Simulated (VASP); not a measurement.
Level of theory: PBEsol GGA, VASP's PBE PAW potentials (set 64) (plane waves; VASP).

VASP ran on this input.

### KPOINTS
```
Automatic mesh
0
Gamma
6 6 6
0 0 0
```

**POSCAR**
```
CuGaSe2
1.0
 -2.5192576725   2.5192576725   4.9913011957
  2.5192576725  -2.5192576725   4.9913011957
  2.5192576725   2.5192576725  -4.9913011957
Ga Cu Se
2 2 4
Cart
  0.0000000000   0.0000000000   4.9913011957
  2.5192576725   0.0000000000   2.4956505979
  0.0000000000   0.0000000000   0.0000000000
  0.0000000000   2.5192576725   2.4956505979
  1.3107973745   1.2596288363   6.2391264946
  3.7788865088   1.2084602980  -1.2478252989
  1.2084602980   1.2596288363   1.2478252989
 -1.2596288363   1.3107973745   3.7434758968
```

**INCAR**
```
# general
SYSTEM  = CuGaSe2
PREC    = Accurate
ENCUT   = 500
LREAL   = F
LASPH   = T

# electronic loop
EDIFF   = 1E-6
NELM    = 100
ALGO    = Normal
LMAXMIX = 4

# smearing
ISMEAR  = 0
SIGMA   = 0.05

# functional
GGA     = PS

# ions
IBRION  = 2
NSW     = 40
ISIF    = 3
EDIFFG  = -0.02
PSTRESS = 450

# output
LWAVE   = F
LCHARG  = F
```

POTCAR, in this order: Ga_d Cu Se (PBE.64 set). Program: vasp_std.

The resulting files:

**OSZICAR**
```
       N       E                     dE             d eps       ncg     rms          rms(c)
DAV:   1     0.757237777404E+03    0.75724E+03   -0.31392E+04  2653   0.248E+03
DAV:   2     0.110220964617E+03   -0.64702E+03   -0.62885E+03  2596   0.620E+02
DAV:   3    -0.227570467957E+02   -0.13298E+03   -0.12948E+03  3117   0.231E+02
DAV:   4    -0.323470635811E+02   -0.95900E+01   -0.94952E+01  3607   0.633E+01
DAV:   5    -0.326297084116E+02   -0.28264E+00   -0.28182E+00  3760   0.112E+01    0.170E+01
DAV:   6    -0.321966583906E+02    0.43305E+00   -0.53840E+01  3650   0.132E+02    0.112E+01
DAV:   7    -0.295074229844E+02    0.26892E+01   -0.13627E+01  3344   0.933E+01    0.493E+00
DAV:   8    -0.298120412019E+02   -0.30462E+00   -0.51430E+00  4160   0.286E+01    0.392E+00
DAV:   9    -0.296152606785E+02    0.19678E+00   -0.14207E+00  3602   0.250E+01    0.679E-01
DAV:  10    -0.296232490911E+02   -0.79884E-02   -0.92043E-02  4152   0.492E+00    0.301E-01
DAV:  11    -0.296233336278E+02   -0.84537E-04   -0.23172E-02  3772   0.268E+00    0.175E-01
DAV:  12    -0.296229083757E+02    0.42525E-03   -0.27879E-03  3608   0.124E+00    0.268E-02
DAV:  13    -0.296229135117E+02   -0.51360E-05   -0.30749E-04  3679   0.134E-01    0.334E-02
DAV:  14    -0.296229160734E+02   -0.25617E-05   -0.11643E-05  3151   0.458E-02    0.102E-02
DAV:  15    -0.296229156683E+02    0.40518E-06   -0.64577E-06  3394   0.372E-02
   1 F= 0.59665019E+01 E0= 0.59665019E+01  d E =0.596650E+01
```

**OUTCAR**
```
------------------------ aborting loop because EDIFF is reached ----------------------------------------
  FORCE on cell =-STRESS in cart. coord.  units (eV):
  Direction    XX          YY          ZZ          XY          YZ          ZX
  --------------------------------------------------------------------------------------
  Total       35.6360184     35.6360184     35.5336454      0.0000000     -0.0000000      0.0000000
  in kB      450.5892305    450.5892305    449.2948051      0.0000000     -0.0000000      0.0000000
  external PRESSURE =       0.1577553 kB  Pullay stress =     450.0000000 kB
  volume of cell :      126.71
      direct lattice vectors                 reciprocal lattice vectors
    -2.519257673  2.519257673  4.991301196     0.000000000  0.198471163  0.100174279
     2.519257673 -2.519257673  4.991301196     0.198471163  0.000000000  0.100174279
     2.519257673  2.519257673 -4.991301196     0.198471163  0.198471163  0.000000000
 POSITION                                       TOTAL-FORCE (eV/Angst)
 -----------------------------------------------------------------------------------
      0.00000      0.00000      4.99130         0.000000      0.000000      0.000000
      2.51926      0.00000      2.49565         0.000000     -0.000000     -0.000000
      0.00000      0.00000      0.00000         0.000000      0.000000      0.000000
      0.00000      2.51926      2.49565         0.000000      0.000000      0.000000
      1.31080      1.25963      6.23913        -0.002673     -0.000000      0.000000
      3.77889      1.20846     -1.24783         0.000000      0.002673     -0.000000
      1.20846      1.25963      1.24783         0.002673      0.000000     -0.000000
     -1.25963      1.31080      3.74348         0.000000     -0.002673      0.000000
 -----------------------------------------------------------------------------------
    total drift:                                0.000008      0.000008      0.000008
  FREE ENERGIE OF THE ION-ELECTRON SYSTEM (eV)
  ---------------------------------------------------
  free  energy   TOTEN  =       -29.6229156683 eV

  energy  without entropy=      -29.6229156683  energy(sigma->0) =      -29.62291567
  enthalpy is  TOTEN    =         5.9665018654 eV   P V=       35.5894175337

 reached required accuracy - stopping structural energy minimisation
```
(Selected blocks of OUTCAR.)

The compound is CuGaSe2 in the chalcopyrite structure. It was relaxed first under an external pressure of 45 GPa. At this pressure the phase is hypothetical: the real compound turns to a denser, rocksalt-like structure well below it, which a relaxation that keeps the chalcopyrite symmetry can't show.
